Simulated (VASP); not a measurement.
All values below come from LDA (Ceperley-Alder, Perdew-Zunger), VASP's LDA PAW potentials (set 64) (plane waves; VASP).

Gaps are without spin-orbit coupling. The Al2ZnS4 and AlPO4 cells are not these compounds' usual phases (spinel and berlinite), whose gaps can differ.

Q: Order these relaxed crystals by band gap, smallest first: Al2ZnS4, Cm (8); Si, Fd-3m (227); NaH, Fm-3m (225); AlPO4, I-4 (82).

A: Si, Fd-3m (227) (0.44 eV), Al2ZnS4, Cm (8) (1.05 eV), NaH, Fm-3m (225) (3.57 eV), AlPO4, I-4 (82) (5.66 eV)
